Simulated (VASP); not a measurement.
A convergence study with VASP on Sr (fcc): one setting is varied, all else stays as given below, so the limit is that of these other settings. The cell's lengths are 1 % over those of the tabulated start, so it is off equilibrium.

```
CELL_PARAMETERS angstrom
      0.00000     3.07040     3.07040
      3.07040     0.00000     3.07040
      3.07040     3.07040     0.00000
ATOMIC_POSITIONS crystal
  Sr 0.00000 0.00000 0.00000
```

Calculation: PBE GGA, VASP's PBE PAW potentials (set 64) (plane waves; VASP). The tightest run used: 1000 eV cut-off, 12×12×12 Γ-centred mesh, first-order Methfessel-Paxton smearing of 0.10 eV, potentials Sr_sv.

The reference is ENCUT = 1000, which took about 80 core-seconds. The timings are rough (shared machines, no repeats); factors under 2 mean little.

**Question.** Of the settings ENCUT = 150; ENCUT = 200; ENCUT = 250; ENCUT = 300; ENCUT = 350; ENCUT = 400; ENCUT = 450; ENCUT = 500; ENCUT = 550; ENCUT = 600; ENCUT = 650; ENCUT = 700; ENCUT = 750; ENCUT = 800; ENCUT = 850; ENCUT = 1000, which is the lowest that keeps the difference from the reference in E (eV/atom) within 0.01 from there on, and what does it cost?

**Answer.** ENCUT = 200; its cost over the reference is about 1/20.
```json
[
 {"setting": "ENCUT = 150", "difference in E (eV/atom)": "0.1603", "cost over the reference": "about 1/10"},
 {"setting": "ENCUT = 200", "difference in E (eV/atom)": "0.0066", "cost over the reference": "about 1/20"},
 {"setting": "ENCUT = 250", "difference in E (eV/atom)": "0.0007", "cost over the reference": "about 1/20"},
 {"setting": "ENCUT = 300", "difference in E (eV/atom)": "0.0008", "cost over the reference": "about 1/8"},
 {"setting": "ENCUT = 350", "difference in E (eV/atom)": "0.0006", "cost over the reference": "about 1/6"},
 {"setting": "ENCUT = 400", "difference in E (eV/atom)": "0.0009", "cost over the reference": "about 1/7"},
 {"setting": "ENCUT = 450", "difference in E (eV/atom)": "0.0004", "cost over the reference": "about 1/4"},
 {"setting": "ENCUT = 500", "difference in E (eV/atom)": "0.0001", "cost over the reference": "about 1/6"},
 {"setting": "ENCUT = 550", "difference in E (eV/atom)": "0.0000", "cost over the reference": "about 1/4"},
 {"setting": "ENCUT = 600", "difference in E (eV/atom)": "0.0000", "cost over the reference": "about 1/4"},
 {"setting": "ENCUT = 650", "difference in E (eV/atom)": "0.0000", "cost over the reference": "about 1/3"},
 {"setting": "ENCUT = 700", "difference in E (eV/atom)": "0.0000", "cost over the reference": "about 1/2"},
 {"setting": "ENCUT = 750", "difference in E (eV/atom)": "0.0001", "cost over the reference": "within a factor of 2"},
 {"setting": "ENCUT = 800", "difference in E (eV/atom)": "0.0001", "cost over the reference": "within a factor of 2"},
 {"setting": "ENCUT = 850", "difference in E (eV/atom)": "0.0001", "cost over the reference": "within a factor of 2"},
 {"setting": "ENCUT = 1000", "difference in E (eV/atom)": "0.0000", "cost over the reference": "reference"}
]
```

Left out are rungs that failed or repeat a setting and relaxations that didn't move; long series are thinned to 24 rows.

The compound is Sr in the fcc structure. The cell was not relaxed at this level.
